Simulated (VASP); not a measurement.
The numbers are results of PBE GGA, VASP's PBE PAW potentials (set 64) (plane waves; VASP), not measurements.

A VASP calculation is set up with these files.

**INCAR**
```
SYSTEM = PtS2
PREC = Accurate
ENCUT = 400
EDIFF = 1E-6
NELM = 100
ALGO = Normal
LREAL = .FALSE.
LASPH = .TRUE.
ISMEAR = 0
SIGMA = 0.05
GGA = PE
LMAXMIX = 6
LWAVE = .FALSE.
LCHARG = .FALSE.
ISIF = 2
```

**POSCAR**
```
PtS2
1
    1.7997510000    -3.0709370000     0.0000000000
    1.7997510000     3.0709370000     0.0000000000
    0.0000000000     0.0000000000     5.1381910000
Pt S
1 2
Direct
  0.0000000000   0.0000000000   0.0000000000
  0.3333330000   0.6666670000   0.2300000000
  0.6806350000   0.3473010000   0.7700000000
```

### KPOINTS
```
Automatic mesh
0
Gamma
7 7 4
0 0 0
```

POTCAR, in this order: Pt S (PBE.64 set). Program: vasp_std.

Problem. Predict the energy per atom (σ→0), pressure, largest force.

Solution. 
```yaml
energy per atom (σ→0): -5.125 eV/atom
pressure: 4.70 GPa
largest_force: 0.02725 Ry/bohr
```

File OSZICAR:
```
...
DAV:   8    -0.153798391502E+02    0.17077E-01   -0.87452E-02  3537   0.218E+00    0.130E+00
DAV:   9    -0.153746106630E+02    0.52285E-02   -0.15229E-02  3621   0.141E+00    0.243E-01
DAV:  10    -0.153748711312E+02   -0.26047E-03   -0.19833E-03  3803   0.327E-01    0.871E-02
DAV:  11    -0.153749214145E+02   -0.50283E-04   -0.64704E-05  3900   0.702E-02    0.442E-02
DAV:  12    -0.153749251044E+02   -0.36899E-05   -0.12424E-05  3775   0.338E-02    0.114E-02
DAV:  13    -0.153749264621E+02   -0.13577E-05   -0.17738E-06  3166   0.104E-02    0.378E-03
DAV:  14    -0.153749267318E+02   -0.26968E-06   -0.34232E-07  2514   0.496E-03
   1 F= -.15374927E+02 E0= -.15374927E+02  d E =-.322430E-16
```

The compound is PtS2 in the 1T layered structure. The cell was not relaxed at this level, atoms are displaced from their ideal sites.
